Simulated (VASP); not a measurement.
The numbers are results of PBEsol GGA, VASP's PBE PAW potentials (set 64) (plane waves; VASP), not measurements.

VASP ran on this input.

**POSCAR**
```
ZnS(100) slab
1.0
  6.2083290833   0.0000000000   0.0000000000
  0.0000000000   3.7876969553   0.0000000000
  0.0000000000   0.0000000000  24.7138808125
Zn S
6 6
Cartesian
  0.0000000000   0.0000000000  16.1838848501
  3.1041645416   1.8938484776  15.0904686213
  0.0000000000   1.8938484776  12.9036361637
  3.1041645416   0.0000000000  11.8102446488
  6.2083290833   0.0000000000   9.6234121912
  3.1041645416   1.8938484776   8.5299959624
  2.3281234062   0.0000000000  16.1838848501
  5.4322879479   1.8938484776  15.0904686213
  2.3281234062   1.8938484776  12.9036361637
  5.4322879479   0.0000000000  11.8102446488
  2.3281234062   0.0000000000   9.6234121912
  5.4322879479   1.8938484776   8.5299959624
```

INCAR:
```
SYSTEM = ZnS(100) slab
PREC = Normal
ENCUT = 400
EDIFF = 1E-5
NELM = 100
ALGO = Normal
LREAL = .FALSE.
LASPH = .TRUE.
ISMEAR = 0
SIGMA = 0.05
GGA = PS
LMAXMIX = 4
LWAVE = .TRUE.
LCHARG = .FALSE.
NELMIN = 4
LDIPOL = .TRUE.
IDIPOL = 3
DIPOL = 0.5 0.5 0.5
IBRION = 2
ISIF = 2
NSW = 50
EDIFFG = -0.03
```

**KPOINTS**
```
kpoints
0
G
  4 5 1
```

POTCAR, in this order: Zn S (PBE.64 set). Program: vasp_std.

### Question
Estimate the energy per atom (σ→0), band gap (on the k-mesh).

### Answer

```
Property                          Result
------------------------  --------------
energy per atom (σ→0)     -3.674 eV/atom
band gap (on the k-mesh)         2.29 eV
```

**OSZICAR**
```
...
DAV:   4    -0.440878172034E+02   -0.15029E-05   -0.16726E-05   784   0.637E-02
  19 F= -.44087817E+02 E0= -.44087817E+02  d E =-.110910E-02
       N       E                     dE             d eps       ncg     rms          rms(c)
DAV:   1    -0.440879201226E+02   -0.10442E-03   -0.23371E-01  1152   0.194E+00    0.133E-01
DAV:   2    -0.440882764603E+02   -0.35634E-03   -0.40995E-03  1360   0.262E-01    0.538E-02
DAV:   3    -0.440882649617E+02    0.11499E-04   -0.98774E-05  1384   0.881E-02    0.435E-02
DAV:   4    -0.440882609483E+02    0.40134E-05   -0.30331E-05  1000   0.868E-02
  20 F= -.44088261E+02 E0= -.44088261E+02  d E =-.443745E-03
```

The cell is a thin slab with vacuum, built from ZnS (wurtzite, the high-temperature form): (100) face.
